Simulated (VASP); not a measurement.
All values below come from PBE GGA, VASP's PBE PAW potentials (set 64) (plane waves; VASP 6.6.1).

VASP ran on this input.

File KPOINTS:
```
k-points along high-symmetry lines
15
Line-mode
Reciprocal
  0.000000   0.000000   0.000000 ! GAMMA
  0.000000   0.500000   0.000000 ! X

  0.000000   0.500000   0.000000 ! X
  0.500000   0.500000   0.000000 ! M

  0.500000   0.500000   0.000000 ! M
  0.000000   0.000000   0.000000 ! GAMMA

  0.000000   0.000000   0.000000 ! GAMMA
  0.500000   0.500000   0.500000 ! R

  0.500000   0.500000   0.500000 ! R
  0.000000   0.500000   0.000000 ! X

  0.500000   0.500000   0.500000 ! R
  0.500000   0.500000   0.000000 ! M
```

POSCAR:
```
MoSe
1
    3.1438950432     0.0000000000    -0.0000000000
    0.0000000000     3.1438950432     0.0000000000
    0.0000000000    -0.0000000000     3.1438950432
Mo Se
1 1
Direct
  0.0000000000   0.0000000000   0.0000000000
  0.5000000000   0.5000000000   0.5000000000
```

### INCAR
```
# general
SYSTEM  = MoSe
PREC    = Accurate
ENCUT   = 400
LREAL   = .False.
LASPH   = .True.
ICHARG  = 11

# electronic loop
EDIFF   = 1E-7
NELM    = 100
ALGO    = Normal
LMAXMIX = 4

# smearing
ISMEAR  = 0
SIGMA   = 0.05

# functional
GGA     = PE

# output
LWAVE   = .False.
LCHARG  = .False.
LORBIT  = 11
```

POTCAR, in this order: Mo_sv Se (PBE.64 set). Program: vasp_std. Read from the step before: CHGCAR.

Output

**OSZICAR**
```
       N       E                     dE             d eps       ncg     rms          rms(c)
DAV:   1     0.109308697686E+03    0.10931E+03   -0.97050E+03  2568   0.115E+03
DAV:   2    -0.111283608836E+02   -0.12044E+03   -0.11739E+03  3114   0.311E+02
DAV:   3    -0.136305138864E+02   -0.25022E+01   -0.24593E+01  2950   0.423E+01
DAV:   4    -0.136460346871E+02   -0.15521E-01   -0.15509E-01  2766   0.333E+00
DAV:   5    -0.136461354718E+02   -0.10078E-03   -0.10077E-03  2946   0.245E-01
DAV:   6    -0.136461366127E+02   -0.11409E-05   -0.11416E-05  2886   0.235E-02
DAV:   7    -0.136461366332E+02   -0.20470E-07   -0.19238E-07  2636   0.252E-03
   1 F= -.13646137E+02 E0= -.13644984E+02  d E =-.230596E-02
```

### OUTCAR
```
 val. band max:       11.7801698728   @ k =   0.3929   0.5000   0.0000

 cond. band min:      11.8242466208   @ k =   0.3929   0.5000   0.3929



 k-point     1 :       0.0000    0.0000    0.0000
  band No.  band energies     occupation
      1     -49.8831      2.00000
      2     -23.8844      2.00000
      3     -23.8844      2.00000
      4     -23.8844      2.00000
      5      -5.3432      2.00000
      6       7.6549      2.00000
      7       7.6549      2.00000
      8       9.3885      2.00000
      9       9.3885      2.00000
     10       9.3885      2.00000
     11      11.8642      0.07867
     12      11.8642      0.07867
     13      11.8642      0.07867
     14      14.6322      0.00000

 k-point     2 :       0.0000    0.0357    0.0000
  band No.  band energies     occupation
      1     -49.8828      2.00000
      2     -23.8876      2.00000
      3     -23.8839      2.00000
      4     -23.8839      2.00000
      5      -5.3267      2.00000
      6       7.5808      2.00000
      7       7.6645      2.00000
      8       9.3450      2.00000
      9       9.3450      2.00000
     10       9.3897      2.00000
     11      11.8678      0.06262
     12      11.9186      0.00097
     13      11.9186      0.00097
     14      14.7291      0.00000

 k-point     3 :       0.0000    0.0714    0.0000
  band No.  band energies     occupation
      1     -49.8820      2.00000
      2     -23.8988      2.00000
      3     -23.8827      2.00000
      4     -23.8827      2.00000
      5      -5.2774      2.00000
      6       7.3552      2.00000
      7       7.6930      2.00000
      8       9.2254      2.00000
      9       9.2254      2.00000
     10       9.4182      2.00000
     11      11.8786      0.03027
     12      12.0709      0.00000
     13      12.0709      0.00000
     14      14.9939      0.00000

 k-point     4 :       0.0000    0.1071    0.0000
  band No.  band energies     occupation
      1     -49.8807      2.00000
...
```

The density is held fixed in this step, so its total energy and stress have no physical meaning. This cell, run without spin polarisation, is a metal: the "val. band max" and "cond. band min" are only the sampled levels nearest the Fermi level, and the space between them is no band gap.

The structure was generated: MoSe was put into the CsCl type type (Pm-3m), which need not be its known phase. It was relaxed first, which changed the volume by -31 %.
